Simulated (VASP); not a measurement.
Calculation: PBE GGA, VASP's PBE PAW potentials (set 64) (plane waves; VASP).

VASP input:

### INCAR
```
ALGO = Fast
EDIFF = 1E-6
ENCUT = 400
GGA = PE
ISMEAR = 0
ISPIN = 2
ISYM = 0
LASPH = T
LCHARG = F
LHYPERFINE = T
LMAXMIX = 4
LORBIT = 11
LREAL = Auto
LWAVE = T
MAGMOM = 73*0.0137
NELECT = 291.0
NELM = 100
NELMIN = 4
NUPDOWN = 1
PREC = Normal
SIGMA = 0.05
SYSTEM = Ga36HN36
```

KPOINTS:
```
Automatic mesh
0
Gamma
1 1 1
0 0 0
```

**POSCAR**
```
Ga36HN36
1
    4.8683178927    -8.4321738171     0.0000000000
    4.8683178927     8.4321738171     0.0000000000
    0.0000000000     0.0000000000    10.5562839806
Ga N H
36 36 1
Direct
  0.2216027389   0.1099446523   0.2482708959
  0.1106784653   0.2221413549   0.9996529052
  0.2228565154   0.1124954296   0.7502918888
  0.1238449668   0.2288108924   0.5040152577
  0.2216831573   0.4454260103   0.2482496742
  0.1107843453   0.5560191097   0.9992970353
  0.2227538099   0.4441954630   0.7504091846
  0.1105691529   0.5563995212   0.4992261047
  0.2219093666   0.7777826050   0.2505782023
  0.1108659557   0.8884401429   0.9992731965
  0.2228505032   0.7783656114   0.7493378159
  0.1106187016   0.8878858708   0.4991939183
  0.5550319952   0.1119148172   0.2533336597
  0.4447331553   0.2220860484   0.9996588195
  0.5569833687   0.1101117538   0.7517490915
  0.4383876413   0.2286579686   0.5037993886
  0.5570939912   0.4452501141   0.2482368934
  0.4447551085   0.5561597412   0.9996852328
  0.5545558404   0.4441079719   0.7503373539
  0.4383063653   0.5431995245   0.5039801876
  0.5550027524   0.7763797722   0.2534137559
  0.4446720844   0.8890664892   0.0025234210
  0.5569432666   0.7805561388   0.7518629452
  0.4454552023   0.8894838340   0.4999608661
  0.8905340011   0.1120055880   0.2534380222
  0.7778044803   0.2222426413   0.0024322986
  0.8863681710   0.1101154132   0.7518887600
  0.7776398256   0.2217266985   0.4997400454
  0.8892370186   0.4450551700   0.2504889009
  0.7784742112   0.5560164515   0.9993277914
  0.8886933006   0.4441796074   0.7493589599
  0.7790313375   0.5562892002   0.4992586434
  0.8892011559   0.7776315285   0.2505223625
  0.7777512226   0.8890723517   0.0025156742
  0.8888064323   0.7783814071   0.7493528020
  0.7775843984   0.8895044461   0.4998634296
  0.2185595874   0.1037889070   0.4334937657
  0.1110928795   0.2223750963   0.1874952176
  0.2221227259   0.1109216410   0.9388803718
  0.1062213813   0.2200526845   0.6936053415
  0.2185382580   0.4484313143   0.4335160112
  0.1104876944   0.5565473997   0.1866293662
  0.2221671768   0.4448501748   0.9389170399
  0.1114050592   0.5557283187   0.6881284952
  0.2224141804   0.7780618519   0.4384358336
  0.1104707824   0.8875669092   0.1866254197
  0.2230704019   0.7783408504   0.9378005198
  0.1114160202   0.8895905773   0.6881265064
  0.5538092998   0.1133089580   0.4412573645
  0.4446132614   0.2221606164   0.1875562448
  0.5562847434   0.1105457344   0.9404146167
  0.4469350812   0.2200394870   0.6935190368
  0.5632069593   0.4484142093   0.4334592480
  0.4446396048   0.5558194532   0.1875840209
  0.5559280882   0.4447398057   0.9389018924
  0.4469997598   0.5606780041   0.6936526631
  0.5537369183   0.7738900955   0.4413708352
  0.4446630056   0.8890393922   0.1906648849
  0.5562625024   0.7792541897   0.9404933235
  0.4448474634   0.8892726641   0.6888431508
  0.8932078548   0.1134027055   0.4413747385
  0.7778636107   0.2222425613   0.1905935323
  0.8875109031   0.1105585138   0.9404562601
  0.7777590445   0.2223087559   0.6887041714
  0.8890577923   0.4446979641   0.4383502921
  0.7793886118   0.5564255946   0.1866180342
  0.8884902075   0.4438115561   0.9377773688
  0.7774909091   0.5556640943   0.6881037638
  0.8890099638   0.7778892333   0.4384042796
  0.7778724493   0.8890959758   0.1906538823
  0.8885919300   0.7782931501   0.9377995824
  0.7777879258   0.8893163138   0.6888340217
  0.3333899565   0.3335919056   0.5678685180
```

POTCAR, in this order: Ga N H (PBE.64 set). Program: vasp_gam. Read from the step before: WAVECAR.

Output of the run:

### OUTCAR
```
 ion  position               nearest neighbor table
   1  0.222  0.110  0.248-  37 1.96  46 1.98  38 1.99  50 1.99  10 3.22  14 3.23   2 3.23  25 3.23
                             9 3.24  33 3.24  13 3.24  12 3.24  16 3.26   4 3.26  17 3.27   5 3.27
   2  0.111  0.222  1.000-  63 1.98  38 1.98  39 1.98  43 1.98  27 3.23   1 3.23   3 3.23   7 3.23
                             5 3.23  26 3.24  34 3.24  10 3.25   6 3.25  18 3.25  14 3.25  25 3.26
   3  0.223  0.112  0.750-  52 1.98  40 1.98  39 1.99  48 1.99   4 3.17  16 3.17  19 3.23   2 3.23
                            14 3.23   7 3.23  10 3.24  35 3.25  11 3.25  12 3.26  27 3.26  15 3.26
   4  0.124  0.229  0.504-  73 1.89  41 2.00  37 2.00  40 2.01  61 2.05  20 3.06  16 3.06   3 3.17
                             7 3.17   8 3.26  12 3.26   1 3.26   5 3.26  27 3.29  25 3.30  28 3.34
   5  0.222  0.445  0.248-  41 1.96  42 1.98  54 1.99  38 1.99   6 3.22  18 3.23   2 3.23  21 3.23
                             9 3.24  29 3.24  25 3.24   8 3.24  20 3.26   4 3.26   1 3.27  17 3.27
   6  0.111  0.556  0.999-  42 1.98  43 1.98  67 1.98  47 1.98   5 3.22   7 3.23  31 3.24  30 3.24
                            10 3.24  11 3.24  29 3.24   9 3.25  26 3.25  22 3.25   2 3.25  18 3.25
   7  0.223  0.444  0.750-  40 1.98  56 1.98  43 1.99  44 1.99   4 3.17  20 3.17   2 3.23  18 3.23
                             3 3.23  19 3.23   6 3.23  31 3.25  11 3.25   8 3.26  27 3.26  23 3.26
   8  0.111  0.556  0.499-  41 1.95  65 1.98  45 1.98  44 1.99   9 3.22  29 3.22  12 3.23  32 3.23
                            31 3.24  11 3.24   5 3.24  28 3.25  24 3.25   4 3.26   7 3.26  20 3.26
   9  0.222  0.778  0.251-  58 1.98  45 1.98  46 1.98  42 1.98  12 3.22   8 3.22  22 3.22   5 3.24
                             1 3.24  24 3.24  33 3.24  29 3.24  10 3.25   6 3.25  13 3.25  21 3.25
  10  0.111  0.888  0.999-  46 1.98  39 1.98  71 1.98  47 1.98   1 3.22  35 3.24  11 3.24   6 3.24
                            30 3.24   3 3.24  33 3.24   9 3.25  34 3.25  22 3.25  14 3.25   2 3.25
  11  0.223  0.778  0.749-  60 1.98  44 1.99  48 1.99  47 1.99  24 3.23  10 3.24  12 3.24   8 3.24
                             6 3.24  15 3.24  23 3.24  35 3.25   7 3.25   3 3.25  31 3.25  22 3.26
  12  0.111  0.888  0.499-  37 1.95  45 1.98  69 1.98  48 1.99   9 3.22  33 3.22   8 3.23  32 3.23
                            11 3.24  35 3.24   1 3.24  36 3.25  24 3.25  16 3.26   4 3.26   3 3.26
  13  0.555  0.112  0.253-  49 1.98  50 1.99  62 1.99  58 1.99  28 3.21  24 3.21  17 3.24   1 3.24
                            22 3.25  26 3.25   9 3.25  29 3.25  14 3.26  25 3.27  21 3.27  16 3.30
  14  0.445  0.222  1.000-  51 1.98  50 1.98  39 1.98  55 1.98  15 3.23  17 3.23   1 3.23   3 3.23
                            19 3.23  22 3.24  26 3.24  10 3.25  30 3.25  18 3.25   2 3.25  13 3.26
  15  0.557  0.110  0.752-  52 1.95  64 1.98  60 1.98  51 1.99  27 3.21  23 3.21  14 3.23  26 3.24
                            22 3.24  31 3.24  11 3.24  24 3.24  28 3.25  19 3.26   3 3.26  16 3.29
  16  0.438  0.229  0.504-  73 1.89  53 2.00  37 2.00  52 2.01  49 2.05  20 3.06   4 3.06   3 3.17
                            19 3.17  32 3.26  12 3.26  17 3.26   1 3.26  15 3.29  13 3.30  24 3.34
  17  0.557  0.445  0.248-  53 1.96  66 1.98  54 1.99  50 1.99  30 3.22  14 3.23  18 3.23  21 3.23
                            29 3.23  33 3.24  13 3.24  32 3.24  16 3.26  20 3.26   1 3.27   5 3.27
  18  0.445  0.556  1.000-  59 1.98  43 1.98  54 1.98  55 1.98   5 3.23  23 3.23  17 3.23  19 3.23
                             7 3.23  22 3.24  34 3.24  30 3.25   6 3.25   2 3.25  14 3.25  21 3.26
  19  0.555  0.444  0.750-  52 1.98  56 1.98  55 1.99  68 1.99  20 3.17  16 3.17   3 3.23  18 3.23
                            14 3.23   7 3.23  30 3.24  31 3.25  35 3.25  32 3.26  15 3.26  23 3.26
  20  0.438  0.543  0.504-  73 1.89  53 2.00  41 2.00  56 2.01  57 2.05   4 3.06  16 3.06  19 3.17
                             7 3.17  32 3.26   8 3.26   5 3.26  17 3.26  23 3.29  21 3.30  24 3.34
  21  0.555  0.776  0.253-  57 1.98  54 1.99  70 1.99  58 1.99  36 3.21  24 3.21   5 3.23  17 3.23
                            34 3.25  33 3.25  22 3.25   9 3.25  18 3.26  13 3.27  25 3.27  20 3.30
  22  0.445  0.889  0.003-  59 1.98  51 1.98  58 1.99  47 1.99   9 3.22  23 3.24  15 3.24  18 3.24
                            14 3.24  34 3.24  26 3.24  13 3.25   6 3.25  10 3.25  21 3.25  11 3.26
  23  0.557  0.781  0.752-  56 1.95  60 1.98  72 1.98  59 1.99  27 3.21  15 3.21  18 3.23  22 3.24
                            34 3.24  35 3.24  11 3.24  24 3.24  36 3.25  19 3.26   7 3.26  20 3.29
  24  0.445  0.889  0.500-  49 1.99  57 1.99  45 1.99  60 1.99  13 3.21  21 3.21  11 3.23  36 3.23
                            28 3.23   9 3.24  23 3.24  15 3.24   8 3.25  12 3.25  16 3.34  20 3.34
  25  0.891  0.112  0.253-  61 1.98  38 1.99  70 1.99  62 1.99  28 3.21  36 3.21   1 3.23   5 3.24
                            34 3.25  26 3.25  29 3.25  33 3.25   2 3.26  13 3.27  21 3.27   4 3.30
  26  0.778  0.222  0.002-  63 1.98  51 1.98  62 1.99  67 1.99  29 3.22  27 3.23  15 3.24   2 3.24
                            14 3.24  34 3.24  22 3.24   6 3.25  30 3.25  13 3.25  25 3.25  31 3.26
  27  0.886  0.110  0.752-  40 1.95  72 1.98  64 1.98  63 1.99  15 3.21  23 3.21   2 3.23  26 3.23
                            34 3.24  31 3.24  35 3.24  28 3.25  36 3.25   7 3.26   3 3.26   4 3.29
  28  0.778  0.222  0.500-  49 1.99  61 1.99  65 1.99  64 1.99  25 3.21  13 3.21  36 3.23  31 3.23
                            24 3.23  29 3.24  27 3.25  15 3.25   8 3.25  32 3.25   4 3.34  16 3.34
  29  0.889  0.445  0.250-  62 1.98  65 1.98  66 1.98  42 1.98   8 3.22  32 3.22  26 3.22  17 3.23
                             5 3.24  28 3.24  33 3.24   9 3.24   6 3.24  30 3.24  13 3.25  25 3.25
  30  0.778  0.556  0.999-  66 1.98  55 1.98  67 1.98  71 1.98  17 3.22   6 3.24  31 3.24  19 3.24
                            10 3.24  35 3.24  33 3.24  29 3.24  34 3.25  26 3.25  18 3.25  14 3.25
  31  0.889  0.444  0.749-  64 1.98  68 1.99  44 1.99  67 1.99  28 3.23  32 3.24   6 3.24  30 3.24
                             8 3.24  15 3.24  27 3.24   7 3.25  19 3.25  35 3.25  11 3.25  26 3.26
  32  0.779  0.556  0.499-  53 1.95  69 1.98  65 1.98  68 1.99  33 3.22  29 3.22   8 3.23  12 3.23
                            31 3.24  35 3.24  17 3.24  28 3.25  36 3.25  16 3.26  20 3.26  19 3.26
  33  0.889  0.778  0.251-  70 1.98  69 1.98  66 1.98  46 1.98  12 3.22  32 3.22  34 3.22  17 3.24
                             1 3.24  36 3.24  29 3.24   9 3.24  30 3.24  10 3.24  21 3.25  25 3.25
  34  0.778  0.889  0.003-  59 1.98  63 1.98  70 1.99  71 1.99  33 3.22  23 3.24  27 3.24  18 3.24
                             2 3.24  22 3.24  26 3.24  30 3.25  10 3.25  21 3.25  25 3.25  35 3.26
  35  0.889  0.778  0.749-  72 1.98  48 1.99  68 1.99  71 1.99  36 3.23  10 3.24  12 3.24  32 3.24
                            30 3.24  23 3.24  27 3.24  11 3.25   3 3.25  31 3.25  19 3.25  34 3.26
  36  0.778  0.890  0.500-  57 1.99  61 1.99  69 1.99  72 1.99  25 3.21  21 3.21  35 3.23  24 3.23
                            28 3.23  33 3.24  23 3.25  27 3.25  12 3.25  32 3.25   4 3.34  20 3.34
  37  0.219  0.104  0.433-  12 1.95   1 1.96  16 2.00   4 2.00
  38  0.111  0.222  0.187-   2 1.98  25 1.99   1 1.99   5 1.99
...
```

**OSZICAR**
```
       N       E                     dE             d eps       ncg     rms          rms(c)
DAV:   1    -0.425876471189E+03   -0.42588E+03   -0.13329E-05   816   0.989E-03    0.442E-03
RMM:   2    -0.425876470319E+03    0.87002E-06   -0.37210E-06   538   0.342E-03    0.128E-03
RMM:   3    -0.425876470375E+03   -0.56210E-07   -0.19245E-06   592   0.224E-03    0.895E-04
RMM:   4    -0.425876470374E+03    0.12442E-08   -0.26435E-07   445   0.961E-04
   1 F= -.42587647E+03 E0= -.42587647E+03  d E =-.186887E-11  mag=     1.0000
```

File OUTCAR:
```
------------------------ aborting loop because EDIFF is reached ----------------------------------------
  FORCE on cell =-STRESS in cart. coord.  units (eV):
  Direction    XX          YY          ZZ          XY          YZ          ZX
  --------------------------------------------------------------------------------------
  Total       16.1903938     16.4511429     11.2865192      0.0403412     -0.0085288     -0.0336829
  in kB       29.9301197     30.4121495     20.8646482      0.0745762     -0.0157667     -0.0622674
  external PRESSURE =      27.0689724 kB  Pullay stress =       0.0000000 kB
  volume of cell :      866.68
      direct lattice vectors                 reciprocal lattice vectors
     4.868317893 -8.432173817  0.000000000     0.102704879 -0.059296690  0.000000000
     4.868317893  8.432173817  0.000000000     0.102704879  0.059296690  0.000000000
     0.000000000  0.000000000 10.556283981     0.000000000  0.000000000  0.094730305
 POSITION                                       TOTAL-FORCE (eV/Angst)
 -----------------------------------------------------------------------------------
      1.61408     -0.94152      2.62082         0.002683     -0.004821     -0.005492
      1.62027      0.93987     10.55262        -0.007491      0.001218     -0.021676
      1.63260     -0.93058      7.92029         0.003568      0.007585     -0.002887
      1.71684      0.88509      5.32053        -0.002345      0.002518     -0.002787
      3.24770      1.88664      2.62059        -0.004530      0.001127      0.006023
      3.24621      3.75430     10.54886         0.007894      0.002523     -0.001972
      3.24692      1.86723      7.92153         0.010863     -0.008299     -0.014946
      3.24702      3.75932      5.26997        -0.003783     -0.007266      0.013104
      4.86682      4.68722      2.64517         0.003361     -0.004268     -0.003371
      4.86494      6.55664     10.54861        -0.007294     -0.013113      0.009980
      4.87424      4.68420      7.91022        -0.004254     -0.000256      0.010922
      4.86104      6.55405      5.26963         0.007229      0.002622      0.010839
      3.24691     -3.73644      2.67426         0.002197      0.007988     -0.002768
      3.24629     -1.87740     10.55268        -0.004285     -0.011369     -0.014859
      3.24763     -3.76810      7.93568        -0.000194      0.009930      0.005055
      3.24739     -1.76848      5.31825        -0.000932     -0.003370     -0.002106
      4.87973     -0.94309      2.62046        -0.004519     -0.001522     -0.005585
      4.87277      0.93938     10.55296         0.006441      0.004940     -0.013348
      4.86181     -0.93132      7.92077         0.000859      0.002463     -0.003489
      4.77828      0.88448      5.32016        -0.007167      0.003985     -0.002395
      6.48159      1.86669      2.67511         0.005233      0.009445      0.002488
      6.49306      3.74721      0.02664         0.002202      0.006412     -0.016009
      6.51137      1.88554      7.93688        -0.014172     -0.012517     -0.004352
      6.49891      3.74413      5.27773         0.012257     -0.001690     -0.001314
      4.88068     -6.56469      2.67536         0.010842      0.001240     -0.005439
      4.86855     -4.68459      0.02568        -0.009460      0.007599     -0.016073
      4.85120     -6.54550      7.93715        -0.006839      0.003694     -0.011534
      4.86523     -4.68756      5.27540        -0.003191      0.000620      0.010040
      6.49576     -3.74542      2.64423        -0.010476     -0.006330     -0.003489
      6.49672     -1.87580     10.54919        -0.004243      0.003031     -0.006282
      6.48885     -3.74822      7.91045         0.006282      0.004724      0.005692
      6.50076     -1.87820      5.27032        -0.002967     -0.014131      0.010827
      8.11467     -0.94077      2.64459         0.011822      0.008327      0.002089
      8.11463      0.93868      0.02656        -0.006683      0.000509     -0.012443
      8.11640     -0.93112      7.91038        -0.012294     -0.004285      0.005721
      8.11592      0.94373      5.27670         0.005993      0.005028      0.014059
      1.56929     -0.96777      4.57608        -0.002903     -0.000799      0.001924
      1.62343      0.93835      1.97925         0.000499      0.003716      0.002272
      1.62137     -0.93767      9.91109         0.006078      0.011069     -0.010719
      1.58841      0.95985      7.32189         0.008745     -0.008026      0.005479
      3.24702      1.93850      4.57632         0.009153      0.008613     -0.006824
      3.24734      3.76125      1.97011        -0.001735      0.002654      0.000097
      3.24725      1.87770      9.91147        -0.012088     -0.002032     -0.003018
      3.24782      3.74661      7.26408        -0.007727     -0.001113      0.012311
      4.87064      4.68532      4.62825        -0.001670     -0.004429      0.006624
      4.85876      6.55261      1.97007        -0.005294      0.003061      0.003177
      4.87519      4.68214      9.89969        -0.004906      0.002613      0.004517
      4.87322      6.56170      7.26406         0.000574     -0.003425      0.006637
      3.24774     -3.71438      4.65804        -0.004785     -0.000049      0.002887
      3.24607     -1.87576      1.97990         0.009618      0.007174     -0.002586
      3.24634     -3.75855      9.92728         0.004401     -0.005769     -0.002672
      3.24704     -1.91322      7.32098         0.001804     -0.002594     -0.006535
      4.92489     -0.96795      4.57572         0.003702     -0.003873      0.001315
      4.87055      0.93749      1.98019         0.003010     -0.001888     -0.008875
      4.87157     -0.93756      9.91132        -0.000839     -0.001478     -0.005263
      4.90570      0.95855      7.32239        -0.008433      0.002011     -0.005736
      6.46331      1.85637      4.65924         0.000500      0.009541     -0.004238
      6.49289      3.74706      2.01271         0.003610     -0.010956      0.010257
      6.50172      1.88030      9.92811         0.011584     -0.005341     -0.002870
      6.49492      3.74747      7.27162        -0.001775      0.002417      0.007136
      4.90050     -6.57545      4.65928        -0.008820      0.004186     -0.009085
      4.86883     -4.68509      2.01196         0.004064     -0.003755      0.012711
      4.85892     -6.55140      9.92772         0.001178     -0.008325      0.000866
      4.86865     -4.68365      7.27016        -0.000460     -0.005986      0.010976
      6.49315     -3.74692      4.62735        -0.003815      0.006829      0.003753
      6.50317     -1.88006      1.96999         0.004661      0.001214      0.001848
      6.48607     -3.74961      9.89944         0.009342     -0.003637      0.007775
      6.49022     -1.87048      7.26382        -0.000676     -0.003354      0.018150
      8.11500     -0.93699      4.62792         0.001756      0.005165      0.003574
      8.11533      0.93786      2.01260         0.000060      0.003512      0.011979
      8.11493     -0.93006      9.89968        -0.000133      0.001764      0.006923
      8.11599      0.94043      7.27153        -0.002078      0.000622      0.005490
      3.24708      0.00170      5.99458         0.001193     -0.003623     -0.012486
 -----------------------------------------------------------------------------------
    total drift:                               -0.017967     -0.016380     -0.303036
  FREE ENERGIE OF THE ION-ELECTRON SYSTEM (eV)
  ---------------------------------------------------
  free  energy   TOTEN  =      -425.8764703737 eV

  energy  without entropy=     -425.8764703737  energy(sigma->0) =     -425.87647037

 total charge

# of ion       s       p       d       tot
------------------------------------------
    1        1.003   1.368   0.368   2.738
    2        1.000   1.356   0.361   2.717
    3        0.997   1.348   0.357   2.703
    4        0.971   1.315   0.368   2.654
    5        1.002   1.368   0.368   2.738
    6        1.001   1.362   0.364   2.727
    7        0.997   1.348   0.357   2.702
    8        1.007   1.384   0.374   2.765
    9        1.001   1.357   0.361   2.720
   10        1.001   1.362   0.364   2.728
   11        0.999   1.354   0.360   2.713
...
```
(Selected blocks of OUTCAR.)

At this cut-off the stress carries a Pulay error, which pulls relaxed volumes low. The cell is charged, with a uniform compensating background, so its total energy and pressure aren't those of an isolated defect.  The supercell is sampled at Γ alone, which is coarse: total energies, pressure and levels can be off, energies of defects by several tenths of an eV.

The cell is a supercell with a defect, built from GaN (wurtzite): H_i, charge -2. The unpaired electron is spread over the whole cell in a state like the host's conduction band, so this run doesn't show a -2 charge state bound to the defect.
